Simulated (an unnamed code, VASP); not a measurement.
# ZnGaNO (ZnO/GaN (10-10)): VASP beside the unnamed code

One calculation is typed for both programs; each brings its own data sets and cutoff. How far apart do they land? The structure shown is the end of the VASP relaxation below.

Main program and level: unnamed code; plane waves, with VASP 6.6.1 beside it; single point at LDA.

**1. Set-up**

The cell holds 32 atoms: 8 Zn, 8 O, 8 N and 8 Ga. Its edges and angles: a = 3.196 Å, b = 5.165 Å, c = 21.965 Å, α = 90.0°, β = 90.0°, γ = 90.0°. It derives from ZnO and GaN. As first built, before any earlier steps moved the atoms (in the runner's words): superlattice of 16 atoms of ZnO and 16 of GaN on the ZnO lattice. The structure's axis is c.

Coordinates:

```xyz
32
Lattice="3.1955 0.0000 0.0000 0.0000 5.1652 0.0000 0.0000 0.0000 21.9650" Properties=species:S:1:pos:R:3 pbc="T T T"
Zn    0.0000    5.1094   21.9275
Zn    0.0000    2.6252    1.8447
Zn    1.5978    0.0151    2.7737
Zn    1.5978    2.5913    4.5918
Zn    0.0000    0.0086    5.5406
Zn    0.0000    2.5978    7.3588
Zn    1.5978    0.0426    8.2877
Zn    1.5978    2.5268   10.1699
O     0.0000    2.0059   21.9111
O     0.0000    4.5698    1.8678
O     1.5978    1.9758    2.7331
O     1.5978    4.5463    4.6241
O     0.0000    1.9637    5.5084
O     0.0000    4.5584    7.3993
O     1.5978    1.9872    8.2646
O     1.5978    4.5885   10.1863
N     0.0000    1.9262   11.0654
N     0.0000    4.5028   12.8652
N     1.5978    1.9336   13.7861
N     1.5978    4.5208   15.5933
N     0.0000    1.9381   16.5041
N     0.0000    4.5162   18.3112
N     1.5978    1.9202   19.2322
N     1.5978    4.5089   21.0320
Ga    0.0000    0.0614   11.1004
Ga    0.0000    2.5537   12.8577
Ga    1.5978    5.1587   13.7757
Ga    1.5978    2.5771   15.6017
Ga    0.0000    5.1597   16.4957
Ga    0.0000    2.5761   18.3217
Ga    1.5978    5.1363   19.2397
Ga    1.5978    2.6441   20.9969
```

**2. VASP: relaxation, LDA**

This run makes the geometry at which the two programs are then compared.

Lines of VASP's logs that name or quote its potential files are left out.

The input, INCAR:

```
SYSTEM = ZnGaNO
PREC = Normal
ENCUT = 520
EDIFF = 1E-05
NELM = 120
ISMEAR = 0
SIGMA = 0.05
LREAL = Auto
ALGO = Fast
GGA = CA
NBANDS = 168
LASPH = .TRUE.
LORBIT = 11
LWAVE = .FALSE.
LCHARG = .FALSE.
KPAR = 4
NCORE = 2
IBRION = 2
NSW = 60
ISIF = 2
EDIFFG = -0.03
POTIM = 0.4
MAXMIX = 40
ISYM = 2
```

The input, POSCAR:

```
ZnGaNO
1.0
    3.1955345090      0.0000000000      0.0000000000
    0.0000000000      5.1652444210      0.0000000000
    0.0000000000      0.0000000000     21.9649818213
Zn O N Ga
8 8 8 8
Direct
    0.0000000000      0.9892800998      0.9983072243
    0.0000000000      0.5080407613      0.0839329180
    0.5000000000      0.0027759434      0.1263096013
    0.5000000000      0.5015497713      0.2090362380
    0.0000000000      0.0015497703      0.2522630720
    0.0000000000      0.5027759444      0.3349897087
    0.5000000000      0.0080407603      0.3773663910
    0.5000000000      0.4892801008      0.4629920847
    0.0000000000      0.3882707552      0.9975731063
    0.0000000000      0.8846493297      0.0850064161
    0.5000000000      0.3826294068      0.1244544221
    0.5000000000      0.8800916621      0.2105128906
    0.0000000000      0.3800916621      0.2507864194
    0.0000000000      0.8826294068      0.3368448879
    0.5000000000      0.3846493297      0.3762928929
    0.5000000000      0.8882707552      0.4637262027
    0.0000000000      0.3729927184      0.5038171993
    0.0000000000      0.8717523845      0.5856755192
    0.5000000000      0.3745187928      0.6276965048
    0.5000000000      0.8753699256      0.7098875998
    0.0000000000      0.3753699256      0.7514103862
    0.0000000000      0.8745187928      0.8336014822
    0.5000000000      0.3717523845      0.8756224668
    0.5000000000      0.8729927184      0.9574807877
    0.0000000000      0.0118995608      0.5053743214
    0.0000000000      0.4943307748      0.5853623524
    0.5000000000      0.9988753066      0.6271756081
    0.5000000000      0.4989728087      0.7102944250
    0.0000000000      0.9989728087      0.7510035610
    0.0000000000      0.4988753066      0.8341223789
    0.5000000000      0.9943307748      0.8759356336
    0.5000000000      0.5118995608      0.9559236656
```

The input, KPOINTS:

```
Automatic mesh
0
Gamma
7 5 1
0 0 0
```

PAW data sets: Zn, O, N and Ga_d (LDA family, release 64).

Command:

```sh
mpirun -np 8 vasp_std
```

Numbers of over 12 decimals in the logs are rounded to 6 here.

Output:

```text
[banner, memory and clock lines left out]
running    8 mpi-ranks, on    1 nodes
[...]
LDA part: xc-table for (Slater(with rela. corr.)+CA(PZ))
 , standard interpolation
 POSCAR, INCAR and KPOINTS ok, starting setup
[...]
entering main loop
       N       E                     dE             d eps       ncg     rms          rms(c)
DAV:   1     0.473988666600E+04    0.47399E+04   -0.11466E+05  4168   0.295E+03
DAV:   2     0.107637419011E+04   -0.36635E+04   -0.34435E+04  4032   0.881E+02
DAV:   3    -0.433034182559E+02   -0.11197E+04   -0.10532E+04  4600   0.328E+02
DAV:   4    -0.208543671592E+03   -0.16524E+03   -0.16102E+03  4600   0.131E+02
[...]
RMM:  18    -0.195527010800E+03   -0.24824E-04   -0.27419E-04  3329   0.238E-02    0.280E-02
RMM:  19    -0.195527020757E+03   -0.99574E-05   -0.10776E-04  3078   0.177E-02    0.111E-02
RMM:  20    -0.195527026240E+03   -0.54823E-05   -0.59344E-05  2880   0.114E-02
   1 F= -.19552703E+03 E0= -.19552703E+03  d E =-.195527E+03
[...]
N       E                     dE             d eps       ncg     rms          rms(c)
DAV:   1    -0.195527161247E+03   -0.14049E-03   -0.10590E-01  4272   0.900E-01    0.534E-02
RMM:   2    -0.195527441732E+03   -0.28049E-03   -0.30001E-03  5420   0.198E-01    0.414E-02
RMM:   3    -0.195527480540E+03   -0.38808E-04   -0.55839E-04  5365   0.721E-02    0.360E-02
RMM:   4    -0.195527481348E+03   -0.80803E-06   -0.80866E-05  3586   0.286E-02
   2 F= -.19552748E+03 E0= -.19552748E+03  d E =-.455109E-03
 trial-energy change:   -0.000455  1 .order   -0.000429   -0.000607   -0.000252
 step:   1.7108(harm=  1.7108)  dis= 0.00204  next Energy=  -195.527545 (dE=-0.519E-03)
 reached required accuracy - stopping structural energy minimisation
```

Hardware: 8 MPI ranks of AMD EPYC 9R45 (Zen 5), shared host.

OUTCAR, selected parts (step 2):

```text
  Total       -2.3756207     -1.0339371     -0.1497921      0.0000000      0.0000000      0.0000000
  in kB      -10.4983836     -4.5691927     -0.6619637      0.0000000      0.0000000      0.0000000
  external PRESSURE =      -5.2431800 kB  Pullay stress =       0.0000000 kB

 POSITION                                       TOTAL-FORCE (eV/Angst)
 -----------------------------------------------------------------------------------
      0.00000      5.10943     21.92752         0.000000     -0.004858      0.000092
      0.00000      2.62521      1.84471         0.000000      0.016195      0.016462
      1.59777      0.01514      2.77366         0.000000      0.014686     -0.009197
      1.59777      2.59126      4.59181         0.000000      0.014249      0.003076
      0.00000      0.00864      5.54062         0.000000      0.014249     -0.003076
      0.00000      2.59776      7.35877         0.000000      0.014686      0.009197
      1.59777      0.04259      8.28772         0.000000      0.016195     -0.016462
      1.59777      2.52681     10.16989         0.000000     -0.004858     -0.000092
      0.00000      2.00586     21.91111         0.000000      0.004852     -0.003170
      0.00000      4.56979      1.86784         0.000000      0.007911      0.007192
      1.59777      1.97582      2.73312         0.000000     -0.001669     -0.004976
      1.59777      4.54629      4.62406         0.000000      0.009527     -0.000008
      0.00000      1.96367      5.50837         0.000000      0.009527      0.000008
      0.00000      4.55844      7.39931         0.000000     -0.001669      0.004976
[...]
-----------------------------------------------------------------------------------
    total drift:                                0.000000      0.008094      0.095043

  FREE ENERGIE OF THE ION-ELECTRON SYSTEM (eV)
  ---------------------------------------------------
  free  energy   TOTEN  =      -195.5274813482 eV

  energy  without entropy=     -195.5274813439  energy(sigma->0) =     -195.52748135

 reached required accuracy - stopping structural energy minimisation

[... 3 further parts left out ...]
[key lines of the parts left out:]
E-fermi :   4.2037
```

The run keeps the 4 symmetry operations of its start, so it cannot find a distortion of lower symmetry.

**3. The unnamed code: single point, LDA**

The unnamed code runs on its default PAW (the set named soft_2) files.

The same cell, functional (in two slightly different forms), mesh and smearing now go to the unnamed code, which takes its cutoff from its data sets.

The input, input.yaml:

```yaml
crystal:
  lattice:
    - [3.19553451, 0.0, 0.0]
    - [0.0, 5.16524442, 0.0]
    - [0.0, 0.0, 21.96498182]
  atoms:
    - { symbol: Zn, position: [0.0, 0.9891944, 0.99829456] }
    - { symbol: Zn, position: [0.0, 0.50824495, 0.08398409] }
    - { symbol: Zn, position: [0.5, 0.00293033, 0.12627651] }
    - { symbol: Zn, position: [0.5, 0.50167247, 0.2090516] }
    - { symbol: Zn, position: [0.0, 0.00167247, 0.25224771] }
    - { symbol: Zn, position: [0.0, 0.50293034, 0.3350228] }
    - { symbol: Zn, position: [0.5, 0.00824494, 0.37731522] }
    - { symbol: Zn, position: [0.5, 0.4891944, 0.46300475] }
    - { symbol: O, position: [0.0, 0.38833877, 0.99754749] }
    - { symbol: O, position: [0.0, 0.88471914, 0.08503722] }
    - { symbol: O, position: [0.5, 0.3825214, 0.12443088] }
    - { symbol: O, position: [0.5, 0.88017022, 0.21051949] }
    - { symbol: O, position: [0.0, 0.38017022, 0.25077982] }
    - { symbol: O, position: [0.0, 0.8825214, 0.33686843] }
    - { symbol: O, position: [0.5, 0.38471914, 0.37626209] }
    - { symbol: O, position: [0.5, 0.88833877, 0.46375182] }
    - { symbol: "N", position: [0.0, 0.3729214, 0.5037746] }
    - { symbol: "N", position: [0.0, 0.87174683, 0.58571319] }
    - { symbol: "N", position: [0.5, 0.37435218, 0.62764213] }
    - { symbol: "N", position: [0.5, 0.87522579, 0.7099148] }
    - { symbol: "N", position: [0.0, 0.37522579, 0.75138319] }
    - { symbol: "N", position: [0.0, 0.87435218, 0.83365586] }
    - { symbol: "N", position: [0.5, 0.37174683, 0.8755848] }
    - { symbol: "N", position: [0.5, 0.8729214, 0.95752339] }
    - { symbol: Ga, position: [0.0, 0.01189309, 0.50537016] }
    - { symbol: Ga, position: [0.0, 0.49439843, 0.58537236] }
    - { symbol: Ga, position: [0.5, 0.99873538, 0.62716493] }
    - { symbol: Ga, position: [0.5, 0.49893523, 0.71029999] }
    - { symbol: Ga, position: [0.0, 0.99893523, 0.75099799] }
    - { symbol: Ga, position: [0.0, 0.49873538, 0.83413306] }
    - { symbol: Ga, position: [0.5, 0.99439843, 0.87592562] }
    - { symbol: Ga, position: [0.5, 0.51189309, 0.95592783] }
hamiltonian:
  xc: lda
  pseudopotentials: { kind: paw }
kpoints:
  mp_grid: { grid: [7, 5, 1] }
scf:
  occupations: { method: gaussian, width: 0.05 }
  n_extra_bands: 12
output:
  forces: true
  eigenvalues: true
```

Command:

```sh
dft run input.yaml --threads 8 --pin off --max-ram 18432MiB --backend cpu --events-out ev --progress --plain --runs-dir out
```

Output:

```text
Warning: the atoms were moved onto the symmetric positions of the space group found under crystal.symmetry.tolerance 1.0e-5 (fractional; no operation is sought that the atoms, as they stand in a round, miss by more than twice it, and no atom is moved by as much as it), and the run uses the moved positions. Before a round's move an operation carried an atom to 1.47e-5 Å from where it should land, the largest such dist [...]
scf.n_extra_bands = 12 over 144 filled bands (N_el = 288.0): the run solves 156 bands
Engine: dft, aarch64-unknown-linux-gnu
Pseudopotentials: kind: paw
Pseudopotential: Zn, paw, valence charge 12, recommended cutoff 420 eV (normal), Zn.paw
Pseudopotential: O, paw, valence charge 6, recommended cutoff 420 eV (normal), O.paw
Pseudopotential: N, paw, valence charge 5, recommended cutoff 420 eV (normal), N.paw
Pseudopotential: Ga, paw, valence charge 13, recommended cutoff 420 eV (normal), Ga.paw
Functional definition: SPW92
  exchange = slater_x
  correlation = pw_c
Crystal: 32 atoms, lattice volume = 362.548 Å³
Basis set: ecut = 420 eV, 7079 PW (Γ)
Bands: 156, of which v1, the nominal top of the filled ones, is band 144 counted from 1 (143 counted from 0)
Symmetry: 4 space group operations
Space group: Pmn21 (ITA 31), of the structure as read, at distance tolerance 7.1e-5 Å
k-points: 12 of 35 (time reversal used)
Non-local potential: Zn, projectors of the file, l = 0: 2, l = 1: 2, l = 2: 3, l = 3: 1
Non-local potential: O, projectors of the file, l = 0: 2, l = 1: 2, l = 2: 1
Non-local potential: N, projectors of the file, l = 0: 2, l = 1: 2, l = 2: 1
Non-local potential: Ga, projectors of the file, l = 0: 2, l = 1: 2, l = 2: 3, l = 3: 1
PAW form: soft (Blöchl's): semilocal exchange-correlation on the pseudo side does not see the compensation charge
PAW frozen core: Zn, regenerated for the run's functional, and the local potential with it (the file was generated under x = pbe(κ = 0.804, μ = 0.219515), c = pbe(β = 0.066725))
PAW frozen core: O, regenerated for the run's functional, and the local potential with it (the file was generated under x = pbe(κ = 0.804, μ = 0.219515), c = pbe(β = 0.066725))
PAW frozen core: N, regenerated for the run's functional, and the local potential with it (the file was generated under x = pbe(κ = 0.804, μ = 0.219515), c = pbe(β = 0.066725))
PAW frozen core: Ga, regenerated for the run's functional, and the local potential with it (the file was generated under x = pbe(κ = 0.804, μ = 0.219515), c = pbe(β = 0.066725))
PAW one-centre angular grid: Zn, 590 points (default); XC on 64 Gauss nodes
PAW one-centre angular grid: O, 110 points (default); XC on 64 Gauss nodes
PAW one-centre angular grid: N, 110 points (default); XC on 64 Gauss nodes
PAW one-centre angular grid: Ga, 590 points (default); XC on 64 Gauss nodes
Initial density: superposition of atomic densities (neutral atoms: chi_scale 0, normalization atom), corrected by the library's trained network
Initial wavefunctions: pseudopotential atomic-orbital guess
Functional: x = slater, c = lda
SCF iter   1: F=—  HF=-63072.012527 eV  |F-HF|=—  |Δ(HF+E_count)|=         —  Δρ=1.61e-2  dr2=8.22e-1  ethr=1.77e-3  ⟨swp⟩=5.8  Hψ=7562  notcnv=0  defer=1
preconditioner: auto → Resta (q_TF=auto, 2.626 Å⁻¹)  ε∞=7.6  [insulator: Δε(μ)=0.334 eV  Ē_g=12.876 eV  σ=0.050 eV  W_gap=1.00  n_scr=128 (ndim 8)  ℏωp=33.1 eV  f_vac=0.018  D(μ)=0.00/eV (n_scr^D=0)  ε∞_Penn≈7.6]
SCF iter   2: F=—  HF=-63071.788209 eV  |F-HF|=—  |Δ(HF+E_count)|=   2.24e-1  Δρ=3.84e-3  dr2=3.18e-2  ethr=2.85e-4  ⟨swp⟩=2.0  Hψ=4054  notcnv=0  defer=74
SCF iter   3: F=—  HF=-63071.779930 eV  |F-HF|=—  |Δ(HF+E_count)|=   8.28e-3  Δρ=1.98e-3  dr2=8.64e-3  ethr=1.10e-5  ⟨swp⟩=2.0  Hψ=2780  notcnv=0  defer=74
SCF iter   4: F=—  HF=-63071.777574 eV  |F-HF|=—  |Δ(HF+E_count)|=   2.36e-3  Δρ=6.18e-4  dr2=1.20e-3  ethr=3.00e-6  ⟨swp⟩=2.0  Hψ=2851  notcnv=0  defer=74
SCF iter   5: F=—  HF=-63071.777116 eV  |F-HF|=—  |Δ(HF+E_count)|=   4.58e-4  Δρ=1.99e-4  dr2=1.60e-4  ethr=4.18e-7  ⟨swp⟩=2.0  Hψ=3358  notcnv=0  defer=74
SCF iter   6: F=—  HF=-63071.777086 eV  |F-HF|=—  |Δ(HF+E_count)|=   2.97e-5  Δρ=1.17e-4  dr2=5.66e-5  ethr=5.54e-8  ⟨swp⟩=2.0  Hψ=3158  notcnv=0  defer=74
SCF iter   7: F=—  HF=-63071.777156 eV  |F-HF|=—  |Δ(HF+E_count)|=   6.93e-5  Δρ=3.91e-5  dr2=7.02e-6  ethr=1.97e-8  ⟨swp⟩=2.0  Hψ=2997  notcnv=0  defer=74
SCF iter   8: F=—  HF=-63071.777154 eV  |F-HF|=—  |Δ(HF+E_count)|=   1.56e-6  Δρ=1.52e-5  dr2=1.02e-6  ethr=2.44e-9  ⟨swp⟩=2.0  Hψ=3534  notcnv=0  defer=74
SCF iter   9: F=—  HF=-63071.777154 eV  |F-HF|=—  |Δ(HF+E_count)|=   1.19e-8  Δρ=6.85e-6  dr2=2.30e-7  ethr=3.53e-10  ⟨swp⟩=2.0  Hψ=3534  notcnv=0  defer=74
SCF iter  10: F=-63071.777154 eV  HF=-63071.777154 eV  |F-HF|=7.89e-8  |Δ(HF+E_count)|=   5.88e-8  Δρ=4.63e-6  dr2=5.96e-8  ethr=3.47e-11  ⟨swp⟩=9.4  Hψ=9049  notcnv=0
SCF 1 converged in 10 iterations: F = -63071.777154 eV  dr2 = 5.96e-8
  greatest PAW one-centre occupation: 0.996 electrons in one spin orbital (limit 2), on the Ga atom at site 31 (counted from 0), in its partial waves of l = 2
SCF converged after 10 iterations
Free energy (F): -63071.777154 eV
Harris-Foulkes:  -63071.777154 eV  (|F-HF|=7.89e-8)
Internal energy: -63071.777154 eV  (E = F + TS)
E sigma→0 (E₀):  -63071.777154 eV
Fermi energy:    9.433904 eV
--- Per-component energies (eV) ---
  E_band       = 188.302287
  E_kinetic    = 4425.986074
  E_local      = -31396.741666  (includes V_loc(G=0)·N_el)
  E_nonlocal   = 9195.119618
  E_hartree    = 13630.531905
  E_xc         = -2682.367883
  E_vxc        = -2242.359348  (∫ρ·V_xc dr)
  E_paw        = -31537.223549  (= ΣΔE_a)
  E_vpaw       = -7054.789950  (= ΣTr[D̂ρ^β])
  E_aug_tail   = 0.017468  (compensation charges beyond the density's cutoff)
  E_ewald      = -24734.799815
  E_core_change = 27.700694  (= ΣΔE_core)
  E_smearing   = -0.000000  (= −TS)
  E_closure    = -0.000000  (closes the sum)
  Σ components = -63071.777154   (vs F -63071.777154, Δ=0.00e0)
--- Forces (eV/Å), atoms counted from 1 ---
  atom   1  Zn    -0.00000000    -0.01914705    -0.00436557
  atom   2  Zn     0.00000000     0.02170650     0.03635146
  atom   3  Zn     0.00000000     0.00937948    -0.01897473
  atom   4  Zn    -0.00000000     0.01499365     0.00935660
  atom   5  Zn    -0.00000000     0.01499365    -0.00935660
  atom   6  Zn     0.00000000     0.00937948     0.01897473
  atom   7  Zn     0.00000000     0.02170650    -0.03635146
  atom   8  Zn    -0.00000000    -0.01914705     0.00436557
  atom   9  O      0.00000000     0.04804414    -0.03181279
  atom  10  O      0.00000000    -0.00472415     0.02545561
  atom  11  O      0.00000000     0.00800980    -0.00506385
  atom  12  O      0.00000000     0.01318199     0.00494033
  atom  13  O      0.00000000     0.01318199    -0.00494033
  atom  14  O      0.00000000     0.00800980     0.00506385
  atom  15  O      0.00000000    -0.00472415    -0.02545561
  atom  16  O      0.00000000     0.04804414     0.03181279
  atom  17  N      0.00000000    -0.01339930    -0.00115923
  atom  18  N     -0.00000000     0.00703945    -0.00154961
  atom  19  N      0.00000000    -0.01507994    -0.00799507
  atom  20  N      0.00000000    -0.01064503     0.00258291
  atom  21  N      0.00000000    -0.01064503    -0.00258291
  atom  22  N      0.00000000    -0.01507994     0.00799507
  atom  23  N     -0.00000000     0.00703945     0.00154961
  atom  24  N      0.00000000    -0.01339930     0.00115923
  atom  25  Ga     0.00000000    -0.02703355    -0.01698993
  atom  26  Ga     0.00000000     0.00817135    -0.01042335
  atom  27  Ga     0.00000000    -0.00636080     0.01589813
  atom  28  Ga     0.00000000    -0.03417225    -0.02253944
  atom  29  Ga     0.00000000    -0.03417225     0.02253944
  atom  30  Ga     0.00000000    -0.00636080    -0.01589813
  atom  31  Ga     0.00000000     0.00817135     0.01042335
  atom  32  Ga     0.00000000    -0.02703355     0.01698993
  max |Σ_I F_I| component: 7.14e-5 eV/Å
--- Band table (eV; the first three rows and the last of 12) ---
  k-point 0: bands = [... 140 lower, 8.5466, 8.5483, 9.2471, 9.2553, 9.6108, 10.6620, 10.9169, 12.1721, ... 8 higher]
  k-point 1: bands = [... 140 lower, 8.3071, 8.5479, 9.2032, 9.2107, 10.2878, 11.0501, 11.4902, 12.3734, ... 8 higher]
  k-point 2: bands = [... 140 lower, 8.2413, 8.3816, 9.1332, 9.1363, 11.3489, 11.7571, 12.1826, 12.5217, ... 8 higher]
  k-point 11: bands = [... 140 lower, 7.2697, 7.2713, 7.3628, 7.3736, 12.9504, 13.0787, 13.3080, 13.5493, ... 8 higher]
```

The job ended after 29 s (8 threads of Arm Neoverse N1, shared host; peak memory 2.4 GiB; 3.8 min of CPU time).

The column dr2 measures how far the density is from self-consistency, as an energy; F and HF (Harris–Foulkes) agree once it is small.

**4. Side by side**

Known differences besides the potentials themselves: the two LDA forms differ slightly; the cutoff is 420 eV in the unnamed code and 520 eV in VASP (PREC = Normal, projectors in real space); VASP's log shows a relativistic correction to its local exchange, the unnamed code's none. Total energies have different zeros and are not compared.

Compared:

| quantity | unnamed code | VASP | difference |
| --- | --- | --- | --- |
| gap on the k mesh (eV) | 0.355 | 0.360 | -0.004 |

At this near-relaxed geometry the largest component of a force difference is 43 meV/Å. A gap on the mesh is an upper bound, since the band edges may lie between its points. VASP's last cycles still show a density residual of 4e-03, so its state may not be settled.

**5. Outcome**

```
difference in gap on the k mesh (single point, LDA) : -0.0041 eV
r.m.s. force difference (single point, LDA)         : 11 meV/Å
```

The r.m.s. force difference is 11 meV/Å (single point, LDA), within the 12 meV/Å picked in this series as the mark of a large difference. Such differences can come from data sets, numerical settings and the points named under the comparisons, not from the functional's error against experiment.

[Lines on the potential files, build, host, timing and source positions are cut from VASP's logs without a mark.]

[Logs are printed without paths, hosts, clocks, repeated set-up lines and the standing remarks that a program may print on its own settings, such as how far it seeks lower states.]

[Hosts, paths, dates, database ids (printed as entryN), source tags and the programs' standing remarks are cut or masked in the printed files.]
